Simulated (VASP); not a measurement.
Consider the following.

```
CELL_PARAMETERS angstrom
      1.37246    -2.37717     0.00000
      1.37246     2.37717     0.00000
      0.00000     0.00000     4.39742
ATOMIC_POSITIONS crystal
  Tc 0.33333 0.66667 0.25000
  Tc 0.66667 0.33333 0.75000
```

Calculation: PBE GGA, VASP's PBE PAW potentials (set 64) (plane waves; VASP). Run with 480 eV cut-off, 14×14×8 Γ-centred mesh, first-order Methfessel-Paxton smearing of 0.10 eV, potentials Tc_pv.

Each row applies one change to this cell, which was relaxed at other settings and keeps the small stress of the first row; at a fixed cut-off the stress holds a Pulay part, so it need not integrate to ΔE exactly. Stress is in GPa, positive when the cell is compressed.

```
change                                                   ΔE (meV/atom)     σxx     σyy     σzz  largest shear component, with its sign (GPa)  largest force (eV/Å)
-------------------------------------------------------  -------------  ------  ------  ------  --------------------------------------------  --------------------
none                                                               0.0    0.84    0.84    0.78                                          0.00                 0.000
uniaxial strain of -1.0 % along y with the ions relaxed            3.1    3.59    5.60    2.76                                          0.00                 0.003
atom 2 (Tc) moved by 0.075 Å along z                               1.9    1.40    1.40    2.20                                          0.00                 0.145
uniaxial strain of -1.5 % along x with the ions relaxed            6.2    8.18    5.03    3.67                                          0.00                 0.004
biaxial strain of -2.0 % in the xy plane                          32.5   17.42   17.42    8.53                                          0.00                 0.000
atom 2 (Tc) moved by -0.150 Å along x                              ___     ___     ___     ___                                           ___                   ___
isotropic strain of +1.5 %                                        20.9  -11.44  -11.44  -11.62                                          0.00                 0.000
biaxial strain of -2.0 % in the yz plane                           ___     ___     ___     ___                                           ___                   ___
```

What belongs in the gaps?

- biaxial strain of -2.0 % in the yz plane, ΔE (meV/atom): 31.5
- biaxial strain of -2.0 % in the yz plane, σxx: 10.14
- biaxial strain of -2.0 % in the yz plane, σyy: 16.58
- biaxial strain of -2.0 % in the yz plane, σzz: 16.77
- biaxial strain of -2.0 % in the yz plane, largest shear component, with its sign (GPa): 0.00
- biaxial strain of -2.0 % in the yz plane, largest force (eV/Å): 0.094
- atom 2 (Tc) moved by -0.150 Å along x, ΔE (meV/atom): 17.1
- atom 2 (Tc) moved by -0.150 Å along x, σxx: 1.22
- atom 2 (Tc) moved by -0.150 Å along x, σyy: 1.78
- atom 2 (Tc) moved by -0.150 Å along x, σzz: 1.58
- atom 2 (Tc) moved by -0.150 Å along x, largest shear component, with its sign (GPa): 2.95
- atom 2 (Tc) moved by -0.150 Å along x, largest force (eV/Å): 0.483

Failed runs are left out, and for metals the shear rows, which the mesh's noise covers.

The compound is Tc in the hcp structure.
